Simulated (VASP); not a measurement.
A VASP calculation is set up with these files.

KPOINTS:
```
Automatic mesh
0
Gamma
5 5 3
0 0 0
```

INCAR:
```
SYSTEM = HfS2
PREC = Accurate
ENCUT = 400
EDIFF = 1E-6
NELM = 100
ALGO = Normal
LREAL = .FALSE.
LASPH = .TRUE.
ISMEAR = 0
SIGMA = 0.05
GGA = PE
LMAXMIX = 6
LWAVE = .FALSE.
LCHARG = .FALSE.
ISIF = 2
IBRION = 2
NSW = 40
EDIFFG = -0.01
```

### POSCAR
```
HfS2
1
    1.8513000000    -3.2065450000     0.0000000000
    1.8513000000     3.2065450000     0.0000000000
    0.0000000000     0.0000000000     5.9670000000
Hf S
1 2
Selective dynamics
Direct
  0.0246131045   0.0402062117   0.0000000000 F F F
  0.3333330000   0.6666670000   0.2500000000 F F F
  0.6666670000   0.3333330000   0.7500000000 F F F
```

POTCAR, in this order: Hf_pv S (PBE.64 set). Program: vasp_std.

Output

standard output:
```
 POSCAR found type information on POSCAR HfS
 POSCAR found :  2 types and       3 ions
 Reading from existing POTCAR
 Reading from existing POTCAR
 LDA part: xc-table for (Slater+PW92), standard interpolation
 POSCAR, INCAR and KPOINTS ok, starting setup
 WAVECAR not read
 entering main loop
       N       E                     dE             d eps       ncg     rms          rms(c)
DAV:   1     0.792911587337E+02    0.79291E+02   -0.96182E+03  1180   0.105E+03
DAV:   2    -0.199464610639E+02   -0.99238E+02   -0.97407E+02  1462   0.228E+02
DAV:   3    -0.247269006941E+02   -0.47804E+01   -0.46730E+01  1574   0.464E+01
DAV:   4    -0.247901361039E+02   -0.63235E-01   -0.63206E-01  1555   0.612E+00
DAV:   5    -0.247915126711E+02   -0.13766E-02   -0.13763E-02  1603   0.824E-01    0.435E+01
DAV:   6    -0.228824692813E+02    0.19090E+01   -0.69121E+00  1399   0.125E+01    0.342E+01
DAV:   7    -0.228031117558E+02    0.79358E-01   -0.13124E+00  1553   0.742E+00    0.619E+00
DAV:   8    -0.227867936784E+02    0.16318E-01   -0.12306E-01  1441   0.229E+00    0.141E+00
DAV:   9    -0.227822159548E+02    0.45777E-02   -0.23391E-02  1588   0.971E-01    0.507E-01
DAV:  10    -0.227823513391E+02   -0.13538E-03   -0.30977E-03  1595   0.335E-01    0.228E-01
DAV:  11    -0.227824038735E+02   -0.52534E-04   -0.18260E-04  1643   0.954E-02    0.256E-01
DAV:  12    -0.227823954837E+02    0.83898E-05   -0.49426E-05  1593   0.385E-02    0.156E-02
DAV:  13    -0.227823980932E+02   -0.26095E-05   -0.70973E-06  1498   0.166E-02    0.113E-02
DAV:  14    -0.227823980490E+02    0.44116E-07   -0.55895E-07  1228   0.523E-03
   1 F= -.22782398E+02 E0= -.22782398E+02  d E =-.227824E+02
 reached required accuracy - stopping structural energy minimisation
```

OUTCAR:
```
------------------------ aborting loop because EDIFF is reached ----------------------------------------
  FORCE on cell =-STRESS in cart. coord.  units (eV):
  Direction    XX          YY          ZZ          XY          YZ          ZX
  --------------------------------------------------------------------------------------
  Total       -1.9953717     -2.1225884     -1.6880192      0.0651603      0.1330583      0.1347389
  in kB      -45.1267673    -48.0038641    -38.1757697      1.4736474      3.0092084      3.0472178
  external PRESSURE =     -43.7688004 kB  Pullay stress =       0.0000000 kB
  volume of cell :       70.84
      direct lattice vectors                 reciprocal lattice vectors
     1.851300000 -3.206545000  0.000000000     0.270080484 -0.155931072  0.000000000
     1.851300000  3.206545000  0.000000000     0.270080484  0.155931072  0.000000000
     0.000000000  0.000000000  5.967000000     0.000000000  0.000000000  0.167588403
  FREE ENERGIE OF THE ION-ELECTRON SYSTEM (eV)
  ---------------------------------------------------
  free  energy   TOTEN  =       -22.7823980490 eV

  energy  without entropy=      -22.7823980490  energy(sigma->0) =      -22.78239805

 reached required accuracy - stopping structural energy minimisation
```
(Selected blocks of OUTCAR.)

Problem. The run ends quietly. Is anything wrong with it?

Solution. The cause: selective dynamics freezes every atom. The run ends without an error. Against the sound run, the energy per atom (σ→0) increases by 0.029 eV/atom; the pressure drops by 3.48 GPa. To mend it, correct POSCAR.
POSCAR:
```
HfS2
1
    1.8513000000    -3.2065450000     0.0000000000
    1.8513000000     3.2065450000     0.0000000000
    0.0000000000     0.0000000000     5.9670000000
Hf S
1 2
Direct
  0.0246131045   0.0402062117   0.0000000000
  0.3333330000   0.6666670000   0.2500000000
  0.6666670000   0.3333330000   0.7500000000
```
The mended run (PBE GGA, plane waves, VASP's PBE PAW potentials (set 64)) converges, and its OSZICAR ends with
```
   9 F= -.22868347E+02 E0= -.22868347E+02  d E =-.151014E-03
```

The compound is HfS2 in the 1T layered structure. The cell was not relaxed at this level, atoms are displaced from their ideal sites.
